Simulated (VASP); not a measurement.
All values below come from PBE GGA, VASP's PBE PAW potentials (set 64) (plane waves; VASP).

VASP ran on this input.

### INCAR
```
! general
SYSTEM  =  SiO2
PREC    =  Accurate
ENCUT   =  480   ! plane-wave cut-off (eV)
LREAL   =  .False.   ! projection in real space or not
LASPH   =  .True.   ! aspherical one-centre terms

! electronic loop
EDIFF   =  1E-6   ! SCF stop (eV)
NELM    =  100   ! most electronic steps
ALGO    =  Normal   ! blocked Davidson

! smearing
ISMEAR  =  0
SIGMA   =  0.05   ! width (eV)

! functional
GGA     =  PE

! ions
IBRION  =  2
NSW     =  60   ! most ionic steps
ISIF    =  3   ! ions, shape and volume
EDIFFG  =  -0.02

! output
LWAVE   =  .False.
LCHARG  =  .False.
```

### POSCAR
```
SiO2
1.0
  5.0056570415   0.0000000000   0.0000000000
 -2.5028285207   4.3350262885   0.0000000000
  0.0000000000   0.0000000000   5.4997641866
Si O
3 6
Cart
  1.3139155307   2.2757685231   0.0000000000
 -0.1250025405   4.3350262885   1.8332528956
  3.8167440514   2.0592577654   3.6665112910
  0.2576041424   1.7948567090   4.3580819628
  0.8196349894   3.6606896720   0.6915706718
 -1.0772391316   3.2145061960   2.5248290671
  1.4255893891   1.1205200925   1.1416822238
  2.7604326631   2.5401695795   4.8081935148
  3.3224635101   0.6743366165   2.9749351195
```

### KPOINTS
```
Automatic mesh
0
Gamma
5 5 4
0 0 0
```

POTCAR, in this order: Si O (PBE.64 set). Program: vasp_std.

What VASP printed:

**OUTCAR**
```
 ion  position               nearest neighbor table
   1  0.525  0.525  0.000-   8 1.62   5 1.62   4 1.63   7 1.63   3 3.11   3 3.11   2 3.11   2 3.11
  LATTYP: Found a hexagonal cell.
 ALAT       =     5.0056570415
 C/A-ratio  =     1.0987097480
 Subroutine PRICEL returns:
 Original cell was already a primitive cell.
 Subroutine GETGRP returns: Found  6 space group operations
The static configuration has the point symmetry C_2 .
 The point group associated with its full space group is D_3 .
The dynamic configuration has the point symmetry C_2 .
 Subroutine INISYM returns: Found  6 space group operations
 Subroutine IBZKPT returns following result:
 Found     17 irreducible k-points:

 Following reciprocal coordinates:
            Coordinates               Weight
  0.000000  0.000000  0.000000      1.000000
  0.200000  0.000000  0.000000      6.000000
  0.400000  0.000000  0.000000      6.000000
  0.200000  0.200000  0.000000      6.000000
  0.400000  0.200000  0.000000      6.000000
  0.000000  0.000000  0.250000      2.000000
  0.200000  0.000000  0.250000      6.000000
  0.000000  0.200000  0.250000      6.000000
  0.400000  0.000000  0.250000      6.000000
  0.000000  0.400000  0.250000      6.000000
  0.200000  0.200000  0.250000     12.000000
  0.400000  0.200000  0.250000     12.000000
  0.000000  0.000000  0.500000      1.000000
  0.200000  0.000000  0.500000      6.000000
  0.400000  0.000000  0.500000      6.000000
  0.200000  0.200000  0.500000      6.000000
  0.400000  0.200000  0.500000      6.000000
   k-points           NKPTS =     17   k-points in BZ     NKDIM =     17   number of bands    NBANDS=     29
   number of dos      NEDOS =    301   number of ions     NIONS =      9
   total plane-waves  NPLWV =  51840
   dimension x,y,z NGX =    36 NGY =   36 NGZ =   40
   dimension x,y,z NGXF=    72 NGYF=   72 NGZF=   80
   ions per type =               3   6
   PREC   = accura    normal or accurate (medium, high low for compatibility)
   ISTART =      0    job   : 0-new  1-cont  2-samecut
   ICHARG =      2    charge: 1-file 2-atom 10-const
   ISPIN  =      1    spin polarized calculation?
   LNONCOLLINEAR =      F non collinear calculations
   LSORBIT =      F    spin-orbit coupling
   INIWAV =      1    electr: 0-lowe 1-rand  2-diag
   ENCUT  =  480.0 eV  35.28 Ry    5.94 a.u.   8.94  8.94  9.82*2*pi/ulx,y,z
   NELM   =    100;   NELMIN=  2; NELMDL= -5     # of ELM steps
   EDIFF  = 0.1E-05   stopping-criterion for ELM
   LREAL  =      F    real-space projection
   NLSPLINE    = F    spline interpolate recip. space projectors
   LMAXMIX     =    2 max onsite mixed and CHGCAR
   VOSKOWN=      0    Vosko Wilk Nusair interpolation
   EDIFFG = -.2E-01   stopping-criterion for IOM
   NSW    =     60    number of steps for IOM
   NBLOCK =      1;   KBLOCK =     60    inner block; outer block
   IBRION =      2    ionic relax: 0-MD 1-quasi-New 2-CG
   NFREE  =      1    steps in history (QN), initial steepest desc. (CG)
   ISIF   =      3    stress and relaxation
   ISYM   =      2    0-nonsym 1-usesym 2-fastsym
   TEIN   =    0.0    initial temperature
   TEBEG  =    0.0;   TEEND  =   0.0 temperature during run
   SMASS  =  -3.00    Nose mass-parameter (am)
   PSTRESS=    0.0 pullay stress
   NELECT =      48.0000    total number of electrons
   EFERMI =   0.00;   METHOD = LEGACY
   ISMEAR =     0;   SIGMA  =   0.05  broadening in eV -4-tet -1-fermi 0-gaus
   IALGO  =     38    algorithm
   LDIAG  =      T    sub-space diagonalisation (order eigenvalues)
   IMIX   =      4    mixing-type and parameters
     AMIX     =   0.40;   BMIX     =  1.00
     AMIX_MAG =   1.60;   BMIX_MAG =  1.00
     AMIN     =   0.10
   GGA     = PE    functional components
...
```

File OSZICAR:
```
       N       E                     dE             d eps       ncg     rms          rms(c)
DAV:   1     0.306658798186E+03    0.30666E+03   -0.24436E+04   986   0.143E+03
DAV:   2    -0.597743339970E+02   -0.36643E+03   -0.35669E+03  1340   0.334E+02
DAV:   3    -0.802698051570E+02   -0.20495E+02   -0.20433E+02  1151   0.896E+01
DAV:   4    -0.805445638164E+02   -0.27476E+00   -0.27434E+00  1172   0.112E+01
DAV:   5    -0.805499071702E+02   -0.53434E-02   -0.53406E-02  1146   0.153E+00    0.248E+01
DAV:   6    -0.710927725401E+02    0.94571E+01   -0.42994E+01  1121   0.365E+01    0.114E+01
DAV:   7    -0.711268191979E+02   -0.34047E-01   -0.10335E+00  1226   0.554E+00    0.438E+00
DAV:   8    -0.711336107503E+02   -0.67916E-02   -0.48081E-02  1141   0.183E+00    0.155E+00
DAV:   9    -0.711462028177E+02   -0.12592E-01   -0.21973E-02  1136   0.123E+00    0.349E-01
DAV:  10    -0.711479197991E+02   -0.17170E-02   -0.43584E-03  1146   0.386E-01    0.107E-01
DAV:  11    -0.711477863043E+02    0.13349E-03   -0.14328E-03  1151   0.228E-01    0.170E-02
DAV:  12    -0.711477934535E+02   -0.71492E-05   -0.33964E-05  1146   0.378E-02    0.150E-02
DAV:  13    -0.711477955198E+02   -0.20663E-05   -0.13953E-05  1146   0.218E-02    0.316E-03
DAV:  14    -0.711477960098E+02   -0.48996E-06   -0.44728E-07   733   0.444E-03
   1 F= -.71147796E+02 E0= -.71147796E+02  d E =-.711478E+02
```

### OUTCAR
```
------------------------ aborting loop because EDIFF is reached ----------------------------------------
  FORCE on cell =-STRESS in cart. coord.  units (eV):
  Direction    XX          YY          ZZ          XY          YZ          ZX
  --------------------------------------------------------------------------------------
  Total        0.1650564      0.1650565      0.1447906      0.0000000     -0.0000000      0.0000000
  in kB        2.2158797      2.2158798      1.9438106      0.0000000     -0.0000000      0.0000000
  external PRESSURE =       2.1251901 kB  Pullay stress =       0.0000000 kB
  volume of cell :      119.34
      direct lattice vectors                 reciprocal lattice vectors
     5.005657042  0.000000000  0.000000000     0.199773974  0.115339554  0.000000000
    -2.502828521  4.335026288  0.000000000     0.000000000  0.230679109  0.000000000
     0.000000000  0.000000000  5.499764187     0.000000000  0.000000000  0.181825978
 POSITION                                       TOTAL-FORCE (eV/Angst)
 -----------------------------------------------------------------------------------
      1.31392      2.27577      0.00000         0.003935      0.006816      0.000000
      2.37783      0.00000      1.83325        -0.007870      0.000000     -0.000000
     -1.18891      2.05926      3.66651         0.003935     -0.006816     -0.000000
      0.25760      1.79486      4.35808         0.003098      0.002994      0.001690
      0.81963      3.66069      0.69157        -0.004142      0.001186      0.001690
     -1.07724      3.21451      2.52483         0.001044     -0.004180      0.001690
      1.42559      1.12052      1.14168         0.001044      0.004180     -0.001690
      2.76043      2.54017      4.80819         0.003098     -0.002994     -0.001690
      3.32246      0.67434      2.97494        -0.004142     -0.001186     -0.001690
 -----------------------------------------------------------------------------------
    total drift:                                0.002914     -0.001083      0.000002
  FREE ENERGIE OF THE ION-ELECTRON SYSTEM (eV)
  ---------------------------------------------------
  free  energy   TOTEN  =       -71.1477960098 eV

  energy  without entropy=      -71.1477960098  energy(sigma->0) =      -71.14779601

 reached required accuracy - stopping structural energy minimisation
```
(Selected blocks of OUTCAR.)

**OUTCAR**
```
 val. band max:        0.6830736157   @ k =   0.4000   0.2000   0.0000

 cond. band min:       6.3950311869   @ k =   0.0000   0.0000   0.0000


 Fermi energy:         0.9555941431

 k-point     1 :       0.0000    0.0000    0.0000
  band No.  band energies     occupation
      1     -18.5630      2.00000
      2     -17.1163      2.00000
      3     -17.1162      2.00000
      4     -16.5115      2.00000
      5     -16.4777      2.00000
      6     -16.4777      2.00000
      7      -7.5570      2.00000
      8      -7.5570      2.00000
      9      -4.7180      2.00000
     10      -4.6378      2.00000
     11      -4.4785      2.00000
     12      -4.4784      2.00000
     13      -2.1040      2.00000
     14      -2.1039      2.00000
     15      -1.9624      2.00000
     16      -1.7011      2.00000
     17      -0.7942      2.00000
     18      -0.7942      2.00000
     19      -0.7918      2.00000
     20      -0.2633      2.00000
     21      -0.2632      2.00000
     22       0.1518      2.00000
     23       0.3638      2.00000
     24       0.3639      2.00000
     25       6.3950      0.00000
     26       9.7826      0.00000
     27       9.7826      0.00000
     28      10.0820      0.00000
     29      10.0820      0.00000

 k-point     2 :       0.2000    0.0000    0.0000
  band No.  band energies     occupation
      1     -18.4541      2.00000
      2     -17.2468      2.00000
      3     -17.1034      2.00000
      4     -16.5307      2.00000
      5     -16.4953      2.00000
      6     -16.4847      2.00000
      7      -7.6073      2.00000
      8      -7.3008      2.00000
      9      -4.7350      2.00000
     10      -4.6887      2.00000
     11      -4.6441      2.00000
     12      -4.2642      2.00000
     13      -2.2728      2.00000
     14      -2.0341      2.00000
     15      -1.9125      2.00000
     16      -1.4796      2.00000
     17      -1.1478      2.00000
     18      -0.8655      2.00000
     19      -0.7971      2.00000
...
```

The structure comes from a computed database's SiO2 entry (P3_121); how it stands against other phases isn't given here. It was relaxed first, which changed the volume by +5 %. The start is the result of an earlier pass.
